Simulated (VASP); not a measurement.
# Nb3Cd (Fm-3m) in VASP: notebook, part 2 of 2

VASP 6.6.1. The steps go on from the part before.

### 3 Relaxation of cell and atoms, r2SCAN

This run uses another cell than the first one, of 16.54 Å³/atom.

Contents of POSCAR:

```
Nb3Cd
1.0
    0.0000000000      3.2100000000      3.2100000000
    3.2100000000      0.0000000000      3.2100000000
    3.2100000000      3.2100000000      0.0000000000
Cd Nb
1 3
Direct
    0.0000000000      0.0000000000      0.0000000000
    0.5000000000      0.5000000000      0.5000000000
    0.2500000000      0.2500000000      0.2500000000
    0.7500000000      0.7500000000      0.7500000000
```

Contents of INCAR.step1:

```
SYSTEM = Nb3Cd
PREC     = Accurate       ! precision mode
ENCUT    = 550            ! plane-wave cutoff, eV
ISMEAR   = -1             ! smearing method
SIGMA    = 0.05           ! smearing width, eV
LREAL    = .FALSE.        ! projectors in reciprocal space
LASPH    = .TRUE.         ! aspherical terms in the spheres
NELM     = 120            ! most SCF steps
GGA      = PE             ! functional
ALGO     = Normal         ! electronic algorithm
EDIFF    = 1E-5           ! SCF threshold, eV
LWAVE    = .TRUE.         ! write WAVECAR
LCHARG   = .FALSE.        ! write CHGCAR
GGA_COMPAT= .FALSE.      
IBRION   = 2              ! ionic algorithm
ISIF     = 3              ! what is computed and relaxed
EDIFFG   = -0.005         ! ionic threshold
NELMIN   = 4            
NSW      = 100            ! ionic steps
```

Contents of INCAR.step2:

```
SYSTEM = Nb3Cd
PREC     = Accurate       ! precision mode
ENCUT    = 550            ! plane-wave cutoff, eV
EDIFF    = 1E-7           ! SCF threshold, eV
ISMEAR   = -1             ! smearing method
SIGMA    = 0.05           ! smearing width, eV
LREAL    = .FALSE.        ! projectors in reciprocal space
LASPH    = .TRUE.         ! aspherical terms in the spheres
NELM     = 120            ! most SCF steps
ALGO     = Normal         ! electronic algorithm
ISIF     = 3              ! what is computed and relaxed
LWAVE    = .FALSE.        ! write WAVECAR
LCHARG   = .FALSE.        ! write CHGCAR
METAGGA  = R2SCAN         ! meta-GGA
LMIXTAU  = .TRUE.       
IBRION   = 2              ! ionic algorithm
NSW      = 60             ! ionic steps
EDIFFG   = -0.03          ! ionic threshold
ISTART   = 1            
GGA_COMPAT= .FALSE.      
NELMIN   = 4
```

Contents of KPOINTS:

```
Automatic mesh
0
G
  6 6 6
  0 0 0
```

Potentials or basis: VASP PAW PBE potentials, release 64 (Cd, Nb_sv).

The run is started by

```sh
> cat potpaw_PBE.64/Cd/POTCAR potpaw_PBE.64/Nb_sv/POTCAR > POTCAR
> cp INCAR.step1 INCAR
> mpirun -np 1 vasp_std > vasp.out
> cp INCAR.step2 INCAR
> mpirun -np 1 vasp_std > vasp.out
```

OUTCAR:

```text
SYSTEM = Nb3Cd
   PREC = Accurate
   ENCUT = 550
   EDIFF = 1E-7
   ISMEAR = -1
   LREAL = .FALSE.
   LASPH = .TRUE.
   NELM = 120
   ISIF = 3
   METAGGA = R2SCAN
   IBRION = 2
   NSW = 60
   EDIFFG = -0.03
   ISTART = 1
   NELMIN = 4

 ion  position               nearest neighbor table
   1  0.000  0.000  0.000-   4 2.78   4 2.78   4 2.78   3 2.78   3 2.78   3 2.78   4 2.78   3 2.78
                             2 3.21   2 3.21   2 3.21   2 3.21   2 3.21   2 3.21
   2  0.500  0.500  0.500-   3 2.78   3 2.78   3 2.78   4 2.78   4 2.78   4 2.78   4 2.78   3 2.78
                             1 3.21   1 3.21   1 3.21   1 3.21   1 3.21   1 3.21
   3  0.250  0.250  0.250-   1 2.78   1 2.78   1 2.78   2 2.78   2 2.78   2 2.78   2 2.78   1 2.78

   4  0.750  0.750  0.750-   2 2.78   2 2.78   2 2.78   1 2.78   1 2.78   1 2.78   2 2.78   1 2.78

  LATTYP: Found a face centered cubic cell.
 ALAT       =     6.4200000000

  Lattice vectors:

 A1 = (   0.0000000000,   3.2100000000,   3.2100000000)
 A2 = (   3.2100000000,   0.0000000000,   3.2100000000)
 A3 = (   3.2100000000,   3.2100000000,   0.0000000000)

Analysis of symmetry for initial positions (statically):
=====================================================================
 Subroutine PRICEL returns:
 Original cell was already a primitive cell.

 Routine SETGRP: Setting up the symmetry group for a
 face centered cubic supercell.

 Subroutine GETGRP returns: Found 48 space group operations
 (whereof 48 operations were pure point group operations)
 out of a pool of 48 trial point group operations.

The static configuration has the point symmetry O_h .

Analysis of symmetry for dynamics (positions and initial velocities):
=====================================================================
 Subroutine PRICEL returns:
 Original cell was already a primitive cell.

 Routine SETGRP: Setting up the symmetry group for a
 face centered cubic supercell.

 Subroutine GETGRP returns: Found 48 space group operations
 (whereof 48 operations were pure point group operations)
 out of a pool of 48 trial point group operations.

The dynamic configuration has the point symmetry O_h .

 Subroutine INISYM returns: Found 48 space group operations
 (whereof 48 operations are pure point group operations),
 and found     1 'primitive' translations

----------------------------------------------------------------------------------------

                                     Primitive cell

  volume of cell :      66.1523

  direct lattice vectors                    reciprocal lattice vectors
     0.000000000  3.210000000  3.210000000    -0.155763240  0.155763240  0.155763240
     3.210000000  0.000000000  3.210000000     0.155763240 -0.155763240  0.155763240
     3.210000000  3.210000000  0.000000000     0.155763240  0.155763240 -0.155763240

  length of vectors
     4.539625535  4.539625535  4.539625535     0.269789845  0.269789845  0.269789845

  position of ions in fractional coordinates (direct lattice)
     0.000000000  0.000000000  0.000000000
     0.500000000  0.500000000  0.500000000
     0.250000000  0.250000000  0.250000000
     0.750000000  0.750000000  0.750000000

  ion indices of the primitive-cell ions
   primitive index   ion index
                 1           1
                 2           2
                 3           3
                 4           4

----------------------------------------------------------------------------------------

 KPOINTS: Automatic mesh

Automatic generation of k-mesh.
 Grid dimensions read from file:
 generate k-points for:    6    6    6

 Generating k-lattice:

  Cartesian coordinates                     Fractional coordinates (reciprocal lattice)
    -0.025960540  0.025960540  0.025960540     0.166666667  0.000000000  0.000000000
     0.025960540 -0.025960540  0.025960540     0.000000000  0.166666667  0.000000000
     0.025960540  0.025960540 -0.025960540     0.000000000  0.000000000  0.166666667

  Length of vectors
     0.044964974  0.044964974  0.044964974

  Shift w.r.t. Gamma in fractional coordinates (k-lattice)
     0.000000000  0.000000000  0.000000000

 Subroutine IBZKPT returns following result:
 ===========================================

 Found     16 irreducible k-points:

 Following reciprocal coordinates:
            Coordinates               Weight
  0.000000  0.000000  0.000000      1.000000
  0.166667  0.000000  0.000000      8.000000
  0.333333  0.000000  0.000000      8.000000
  0.500000  0.000000  0.000000      4.000000
  0.166667  0.166667  0.000000      6.000000
  0.333333  0.166667  0.000000     24.000000
[... 8 lines left out ...]
 -0.333333  0.333333  0.166667     24.000000
 -0.333333  0.500000  0.166667     12.000000
   k-points           NKPTS =     16   k-points in BZ     NKDIM =     16   number of bands    NBANDS=     30
   number of dos      NEDOS =    301   number of ions     NIONS =      4
   total plane-waves  NPLWV =  46656
   dimension x,y,z NGX =    36 NGY =   36 NGZ =   36
   dimension x,y,z NGXF=    72 NGYF=   72 NGZF=   72
   ions per type =               1   3
   NGX,Y,Z   is equivalent  to a cutoff of  13.18, 13.18, 13.18 a.u.
   NGXF,Y,Z  is equivalent  to a cutoff of  26.37, 26.37, 26.37 a.u.
 SYSTEM =  Nb3Cd
   PREC   = accura    normal or accurate (medium, high low for compatibility)
   ISTART =      1    job   : 0-new  1-cont  2-samecut
   ICHARG =      0    charge: 1-file 2-atom 10-const
   ISPIN  =      1    spin polarized calculation?
   LNONCOLLINEAR =      F non collinear calculations
   LSORBIT =      F    spin-orbit coupling
   LASPH  =      T    aspherical Exc in radial PAW
   ENCUT  =  550.0 eV  40.42 Ry    6.36 a.u.   8.68  8.68  8.68*2*pi/ulx,y,z
   NELM   =    120;   NELMIN=  4; NELMDL=  0     # of ELM steps
   EDIFF  = 0.1E-06   stopping-criterion for ELM
   LREAL  =      F    real-space projection
   EDIFFG = -.3E-01   stopping-criterion for IOM
   NSW    =     60    number of steps for IOM
   IBRION =      2    ionic relax: 0-MD 1-quasi-New 2-CG
   NFREE  =      1    steps in history (QN), initial steepest desc. (CG)
   ISIF   =      3    stress and relaxation
   ISYM   =      2    0-nonsym 1-usesym 2-fastsym
   POTIM  = 0.5000    time-step for ionic-motion
   TEBEG  =    0.0;   TEEND  =   0.0 temperature during run
   PSTRESS=    0.0 pullay stress
   NELECT =      51.0000    total number of electrons
   NUPDOWN=      -1.0000    fix difference up-down
   EMIN   =  10.00;   EMAX   =-10.00  energy-range for DOS
   EFERMI =   0.00;   METHOD = LEGACY
   ISMEAR =    -1;   SIGMA  =   0.05  broadening in eV -4-tet -1-fermi 0-gaus
   EFERMI_NEDOS =   21; number of points for ismear=-14 and -15
   IALGO  =     38    algorithm
   IMIX   =      4    mixing-type and parameters
     AMIX     =   0.40;   BMIX     =  1.00
     AMIX_MAG =   1.60;   BMIX_MAG =  1.00
  volume/ion in A,a.u.               =      16.54       111.60
  Fermi-wavevector in a.u.,A,eV,Ry     =   1.501124  2.836713 30.658998  2.253373
  Thomas-Fermi vector in A             =   2.612535
   LORBIT       =      0    0 simple, 1 ext, 2 COOP (PROOUT), +10 PAW based schemes
   METAGGA = R2SCAN    functional components
   LHFCALC =     F    Hartree Fock is set to
   AEXX    =    0.0000 exact exchange contribution
   IVDW    =     0    specifies the selected vdW correction
   LEPSILON=     F    determine dielectric tensor
   LRPA    =     F    only Hartree local field effects (RPA)
 conjugate gradient relaxation of ions
 non-spin polarized calculation
  energy-cutoff  :      550.00
  volume of cell :       66.15
 maximum number of plane-waves:      1964
   NGX = 17   NGY = 17   NGZ = 17

--------------------------------------- Ionic step        1  -------------------------------------------

 number of electron      50.9999991 magnetization

 Free energy of the ion-electron system (eV)
  ---------------------------------------------------
  ext. energy  EPLUGINS =         0.00000000
  ---------------------------------------------------
  free energy    TOTEN  =       -93.11060037 eV

  energy without entropy =      -93.08229048  energy(sigma->0) =      -93.09644543

 E-fermi :  10.6029     XC(G=0): -14.0186

 val. band max:       10.5056140955   @ k =   0.5000   0.3333   0.0000
 cond. band min:      10.6120768414   @ k =  -0.3333   0.3333   0.0000
 fundamental gap:      0.1064627458
 Fermi energy:        10.6028809690

 k-point     1 :       0.0000    0.0000    0.0000
  band No.  band energies     occupation
      1     -45.8823      2.00000
      2     -45.7217      2.00000
      3     -45.0764      2.00000
      4     -21.3656      2.00000
      5     -21.3656      2.00000
      6     -21.3656      2.00000
[... 628 lines left out ...]
  energy  without entropy=      -93.6048327141  energy(sigma->0) =      -93.61950298

--------------------------------------- Ionic step        4  -------------------------------------------

 number of electron      51.0000003 magnetization

 Free energy of the ion-electron system (eV)
  ---------------------------------------------------
  ext. energy  EPLUGINS =         0.00000000
  ---------------------------------------------------
  free energy    TOTEN  =       -93.63611351 eV

  energy without entropy =      -93.60701809  energy(sigma->0) =      -93.62156580

 E-fermi :   9.0506     XC(G=0): -13.3194

 val. band max:        9.0447215055   @ k =  -0.3333   0.1667   0.0000
 cond. band min:       9.1141266332   @ k =   0.5000   0.1667   0.0000
 fundamental gap:      0.0694051277
 Fermi energy:         9.0505816720

 k-point     1 :       0.0000    0.0000    0.0000
  band No.  band energies     occupation
      1     -47.5895      2.00000
      2     -47.5070      2.00000
      3     -46.8181      2.00000
      4     -23.0015      2.00000
      5     -23.0015      2.00000
      6     -23.0015      2.00000
[... 548 lines left out ...]
  FREE ENERGIE OF THE ION-ELECTRON SYSTEM (eV)
  ---------------------------------------------------
  free  energy   TOTEN  =       -93.6361135097 eV

  energy  without entropy=      -93.6070180863  energy(sigma->0) =      -93.62156580

 reached required accuracy - stopping structural energy minimisation
```

Wall time 16 min (1 thread of Intel Xeon Platinum 8259CL at 2.50GHz (Skylake/Cascade Lake), shared host); peak memory 0.24 GiB.

Results:

```yaml
Free_energy: -93.6361 eV
Relaxed_volume: 18.57 Å³/atom
Relaxed_cell: a = 4.718 Å, b = 4.718 Å, c = 4.718 Å, α = 60.00°, β = 60.00°, γ = 60.00°
Space_group_after_relaxing_to_0.1_Å: Fm-3m (No. 225)
Energy_gained_by_relaxing: 131.4 meV/atom
Ionic_steps: 4
Pressure_after_relaxing: -0.2 GPa
Band_gap_on_the_k_mesh: zero (an odd number of electrons rules out a gap without spin polarisation)
```

Step by step:
| step | energy change (eV) | largest force (eV/Å) | pressure (GPa) | volume (Å³) |
| --- | --- | --- | --- | --- |
| 1 | 0.0000 | 0.0000 | 23.07 | 66.15 |
| 2 | 0.8845 | 0.0000 | -21.47 | 91.68 |
| 3 | -0.5236 | 0.0000 | -1.15 | 74.74 |
| 4 | -0.5255 | 0.0000 | -0.15 | 74.27 |

Final structure:
```
Cd Nb
1.0
     0.00000    3.33622    3.33622
     3.33622    0.00000    3.33622
     3.33622    3.33622    0.00000
Cd Nb
1 3
Direct
  0.00000 0.00000 0.00000
  0.50000 0.50000 0.50000
  0.25000 0.25000 0.25000
  0.75000 0.75000 0.75000
```

Caveat: the PAW data sets were made with another functional, which shifts forces and pressure a little.

The gap in the log of VASP goes by the Fermi energy; the results here count the filled bands.